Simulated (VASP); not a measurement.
Computed with modified Becke-Johnson potential (mBJ), VASP's PBE PAW potentials (set 64) (plane waves; VASP).

A VASP calculation is set up with these files.

File POSCAR:
```
Cd8Te8
9.3434470
  0.0000000000   0.7071068002   0.7071068002
  0.7071068002   0.0000000000   0.7071068002
  0.7071068002   0.7071068002   0.0000000000
Cd Te
8 8
Cart
  0.0000000000   0.7071068002   0.7071068002
  0.3535534001   1.0606602003   0.7071068002
  1.0606602003   1.4142136005   1.0606602003
  0.7071068002   0.3535534001   0.3535534001
  0.7071068002   1.0606602003   0.3535534001
  0.3535534001   0.7071068002   0.3535534001
  1.0606602003   1.0606602003   0.7071068002
  0.7071068002   0.7071068002   0.7071068002
  0.1767767001   0.1767767001   0.1767767001
  0.5303301002   0.5303301002   0.1767767001
  0.5303301002   0.1767767001   0.5303301002
  0.8838835003   0.5303301002   0.5303301002
  0.1767767001   0.5303301002   0.5303301002
  0.5303301002   0.8838835003   0.5303301002
  0.5303301002   0.5303301002   0.8838835003
  0.8838835003   0.8838835003   0.8838835003
```

### INCAR
```
SYSTEM = Cd8Te8
PREC = Accurate; ENCUT = 400; LREAL = Auto
LASPH = .TRUE.
EDIFF = 1E-6; NELM = 200; ALGO = Normal
LMAXMIX = 4; LMIXTAU = .TRUE.
ISMEAR = 0; SIGMA = 0.05
METAGGA = MBJ
ISIF = 0
LWAVE = .FALSE.; LCHARG = .FALSE.
```

KPOINTS:
```
Automatic mesh
0
Gamma
2 2 2
0 0 0
```

POTCAR, in this order: Cd Te (PBE.64 set). Program: vasp_std. Read from the step before: WAVECAR.

What VASP printed:

OSZICAR:
```
       N       E                     dE             d eps       ncg     rms          rms(c)
DAV:   1     0.474332341845E+04    0.47433E+04   -0.65643E+00   524   0.119E+01    0.688E+00
DAV:   2     0.474289673775E+04   -0.42668E+00   -0.88860E+00   516   0.118E+01    0.119E+01
DAV:   3     0.474251164177E+04   -0.38510E+00   -0.13611E-01   572   0.128E+00    0.136E+01
DAV:   4     0.474594611171E+04    0.34345E+01   -0.78478E-01   516   0.541E+00    0.600E+00
DAV:   5     0.474629256558E+04    0.34645E+00   -0.13937E-01   516   0.156E+00    0.548E+00
DAV:   6     0.474755972936E+04    0.12672E+01   -0.43277E-01   524   0.188E+00    0.314E+00
DAV:   7     0.474784205402E+04    0.28232E+00   -0.12762E-02   524   0.377E-01    0.268E+00
DAV:   8     0.474788164583E+04    0.39592E-01   -0.52127E-04   556   0.831E-02    0.265E+00
DAV:   9     0.474786649071E+04   -0.15155E-01   -0.42800E-05   532   0.294E-02    0.269E+00
DAV:  10     0.474931533801E+04    0.14488E+01   -0.14426E-01   524   0.141E+00    0.144E+00
DAV:  11     0.474921742717E+04   -0.97911E-01   -0.39474E-02   516   0.907E-01    0.681E-01
DAV:  12     0.474924520681E+04    0.27780E-01   -0.10201E-03   536   0.139E-01    0.723E-01
DAV:  13     0.474898969645E+04   -0.25551E+00   -0.26534E-03   516   0.276E-01    0.330E-01
DAV:  14     0.474877211977E+04   -0.21758E+00   -0.32541E-03   516   0.183E-01    0.427E-01
DAV:  15     0.474877196398E+04   -0.15579E-03   -0.30915E-04   528   0.572E-02    0.384E-01
DAV:  16     0.474886789563E+04    0.95932E-01   -0.53559E-04   516   0.129E-01    0.160E-01
DAV:  17     0.474887407069E+04    0.61751E-02   -0.37633E-04   516   0.104E-01    0.197E-01
DAV:  18     0.474887431405E+04    0.24335E-03   -0.21357E-05   526   0.159E-02    0.198E-01
DAV:  19     0.474892172252E+04    0.47408E-01   -0.69796E-05   536   0.454E-02    0.925E-02
DAV:  20     0.474893685524E+04    0.15133E-01   -0.22957E-05   528   0.185E-02    0.763E-02
DAV:  21     0.474894452821E+04    0.76730E-02   -0.95518E-06   426   0.120E-02    0.544E-02
DAV:  22     0.474896074953E+04    0.16221E-01   -0.73418E-06   520   0.153E-02    0.177E-02
DAV:  23     0.474896569606E+04    0.49465E-02   -0.19599E-06   340   0.468E-03    0.100E-02
DAV:  24     0.474896939292E+04    0.36969E-02   -0.14045E-06   312   0.540E-03    0.381E-03
DAV:  25     0.474896847980E+04   -0.91312E-03   -0.25722E-07   264   0.252E-03    0.193E-03
DAV:  26     0.474896683217E+04   -0.16476E-02   -0.97123E-08   276   0.164E-03    0.378E-03
DAV:  27     0.474896721899E+04    0.38682E-03   -0.45068E-08   276   0.118E-03    0.217E-03
DAV:  28     0.474896800187E+04    0.78288E-03   -0.24540E-08   276   0.732E-04    0.846E-04
DAV:  29     0.474896822264E+04    0.22077E-03   -0.15036E-08   270   0.421E-04    0.471E-04
DAV:  30     0.474896841091E+04    0.18827E-03   -0.38116E-09   276   0.262E-04    0.234E-04
DAV:  31     0.474896858257E+04    0.17167E-03   -0.18889E-09   264   0.158E-04    0.191E-04
DAV:  32     0.474896853110E+04   -0.51476E-04   -0.75033E-10   276   0.152E-04    0.142E-04
DAV:  33     0.474896853296E+04    0.18642E-05   -0.13945E-10   276   0.423E-05    0.135E-04
DAV:  34     0.474896854217E+04    0.92106E-05   -0.14708E-10   276   0.455E-05    0.167E-04
DAV:  35     0.474896856879E+04    0.26614E-04   -0.78775E-11   276   0.291E-05    0.135E-04
DAV:  36     0.474896857947E+04    0.10678E-04   -0.66897E-11   276   0.151E-05    0.110E-04
DAV:  37     0.474896860768E+04    0.28211E-04    0.74419E-11   276   0.298E-05    0.405E-05
DAV:  38     0.474896861731E+04    0.96377E-05    0.10738E-13   276   0.110E-05    0.297E-05
DAV:  39     0.474896862248E+04    0.51676E-05    0.82328E-11   276   0.693E-06    0.171E-05
DAV:  40     0.474896862765E+04    0.51677E-05   -0.13669E-11   276   0.538E-06    0.555E-06
DAV:  41     0.474896862975E+04    0.20965E-05    0.15398E-11   276   0.244E-06    0.242E-06
DAV:  42     0.474896863033E+04    0.58140E-06    0.20969E-12   276   0.134E-06
   1 F= 0.47489686E+04 E0= 0.47489686E+04  d E =-.926979E-14
```

File OUTCAR:
```
------------------------ aborting loop because EDIFF is reached ----------------------------------------
  volume of cell :      576.77
      direct lattice vectors                 reciprocal lattice vectors
     0.000000000  6.606814911  6.606814911    -0.075679432  0.075679432  0.075679432
     6.606814911  0.000000000  6.606814911     0.075679432 -0.075679432  0.075679432
     6.606814911  6.606814911  0.000000000     0.075679432  0.075679432 -0.075679432
  FREE ENERGIE OF THE ION-ELECTRON SYSTEM (eV)
  ---------------------------------------------------
  free  energy   TOTEN  =      4748.9686303276 eV

  energy  without entropy=     4748.9686303276  energy(sigma->0) =     4748.96863033

     CMBJ =    1.0000

     CMBJA=   -0.0120

     CMBJB=    1.0230

     CMBJE=    0.5000

    CMBJ =    1.2448
```
(Selected blocks of OUTCAR.)

**OUTCAR**
```
 val. band max:        1.9567443993   @ k =   0.0000   0.0000   0.0000

 cond. band min:       3.6339092619   @ k =   0.0000   0.0000   0.0000


 Fermi energy:         2.2200950396

 k-point     1 :       0.0000    0.0000    0.0000
  band No.  band energies     occupation
      1      -8.6166      2.00000
      2      -8.3437      2.00000
      3      -8.3436      2.00000
      4      -8.3436      2.00000
      5      -8.3436      2.00000
      6      -8.2640      2.00000
      7      -8.2640      2.00000
      8      -8.2640      2.00000
      9      -6.2141      2.00000
     10      -6.2141      2.00000
     11      -6.2139      2.00000
     12      -6.1619      2.00000
     13      -6.1619      2.00000
     14      -6.1617      2.00000
     15      -6.1617      2.00000
     16      -6.1617      2.00000
     17      -6.1617      2.00000
     18      -6.1617      2.00000
     19      -6.1617      2.00000
     20      -6.0879      2.00000
     21      -6.0879      2.00000
     22      -6.0879      2.00000
     23      -6.0878      2.00000
     24      -6.0878      2.00000
     25      -6.0878      2.00000
     26      -6.0524      2.00000
     27      -6.0524      2.00000
     28      -6.0524      2.00000
     29      -5.9853      2.00000
     30      -5.9853      2.00000
     31      -5.9793      2.00000
     32      -5.9793      2.00000
     33      -5.9793      2.00000
     34      -5.9792      2.00000
     35      -5.9792      2.00000
     36      -5.9792      2.00000
     37      -5.9792      2.00000
     38      -5.9792      2.00000
     39      -5.9603      2.00000
     40      -5.9603      2.00000
     41      -5.9603      2.00000
     42      -5.6534      2.00000
     43      -5.6534      2.00000
     44      -5.6534      2.00000
     45      -5.6530      2.00000
     46      -5.5141      2.00000
     47      -5.5141      2.00000
     48      -5.5141      2.00000
     49      -1.7353      2.00000
     50      -1.7352      2.00000
     51      -1.7352      2.00000
...
```

mBJ is a potential without an energy functional, so only the levels count. Unless said otherwise, spin-orbit coupling is left out, though it shifts the bands of the heavy elements here.

The cell is a supercell. The cell's shape comes from a PBE relaxation.
